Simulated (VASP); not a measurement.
# LiH: screened Coulomb integrals of an active space by constrained RPA

LiH, molecule in box, 2 atoms in the cell. PBE, constrained RPA for the effective Coulomb interaction; PAW potentials Li_GW, H_GW (PBE set).

| Bond length | Screened Coulomb integral, mean over all pairs of target states (eV) | Bare Coulomb integral, mean over all pairs (eV) | Screened exchange between different states, mean (eV) | Bare exchange between different states, mean (eV) | Time (s) |
|---|---|---|---|---|---|
| 1.436 Å, 0.90 times that of the relaxed molecule | 7.62 | 8.83 | 0.66 | 0.97 | 43 |
| 1.596 Å, 1.00 times that of the relaxed molecule | 7.47 | 8.66 | 0.68 | 1.01 | 40 |
| 1.835 Å, 1.15 times that of the relaxed molecule | 7.27 | 8.43 | 0.74 | 1.10 | 41 |
| 2.074 Å, 1.30 times that of the relaxed molecule | 7.11 | 8.24 | 0.84 | 1.24 | 46 |
| 2.394 Å, 1.50 times that of the relaxed molecule | 6.93 | 8.02 | 1.03 | 1.50 | 53 |
| 2.872 Å, 1.80 times that of the relaxed molecule | 6.74 | 7.76 | 1.42 | 1.99 | 59 |
| 3.511 Å, 2.20 times that of the relaxed molecule | 6.53 | 7.49 | 2.02 | 2.63 | 75 |

Limits: rows 1, 2, 3: state 2 reaches far out, so the box's size bears on the integrals with it; the molecule sits in a small periodic box, and no larger one was tried.

## Input of the first row

INCAR.step1:
```
SYSTEM = LiH
ENCUT    = 420            ! plane-wave cutoff, eV
PREC     = Accurate       ! precision mode
ISMEAR   = -1             ! smearing method
SIGMA    = 0.02           ! smearing width, eV
LASPH    = .True.         ! aspherical terms in the spheres
EDIFF    = 1E-7           ! SCF threshold, eV
GGA      = PE             ! functional
ALGO     = Normal         ! electronic algorithm
NELM     = 150            ! most SCF steps
LWAVE    = .True.         ! write WAVECAR
LCHARG   = .False.        ! write CHGCAR
```

INCAR.step2, as INCAR.step1 but for:
```
- ALGO = Normal
- NELM = 150
+ ALGO = Exact
+ NELM = 1
+ NBANDS = 121
+ LOPTICS = .True.
```

INCAR.step3:
```
SYSTEM = LiH
ENCUT    = 420            ! plane-wave cutoff, eV
PREC     = Accurate       ! precision mode
ISMEAR   = -1             ! smearing method
SIGMA    = 0.02           ! smearing width, eV
LASPH    = .True.         ! aspherical terms in the spheres
GGA      = PE             ! functional
ALGO     = CRPA           ! electronic algorithm
NBANDS   = 124            ! bands
ENCUTGW  = 90             ! cutoff of the response function
PRECFOCK = Fast         
LOCALIZED_BASIS= BLOCH        
LWAVE    = .False.        ! write WAVECAR
LCHARG   = .False.        ! write CHGCAR
NCRPA_BANDS= 1 2          
NTARGET_STATES= 1 2           
```

KPOINTS:
```
k-points
0
Gamma
  1 1 1
```

POSCAR:
```
LiH
1.0
    5.5000000000      0.0000000000      0.0000000000
    0.0000000000      5.5000000000      0.0000000000
    0.0000000000      0.0000000000      6.9400000000
Li H
1 1
Direct
    0.5000000000      0.5000000000      0.3965324200
    0.5000000000      0.5000000000      0.6034675800
```

Commands (each step's output is kept before the next begins):
```
cat potpaw_PBE.64/Li_GW/POTCAR potpaw_PBE.64/H_GW/POTCAR > POTCAR
cp INCAR.step1 INCAR
mpirun -np 4 vasp_std > vasp.out
cp INCAR.step2 INCAR
mpirun -np 4 vasp_std > vasp.out
cp INCAR.step3 INCAR
mpirun -np 4 vasp_std > vasp.out
```

VASP 6.6.1 took 43 s on 4 cores (Intel Xeon Platinum 8259CL @ 2.50GHz (Skylake/Cascade Lake)), a shared host.
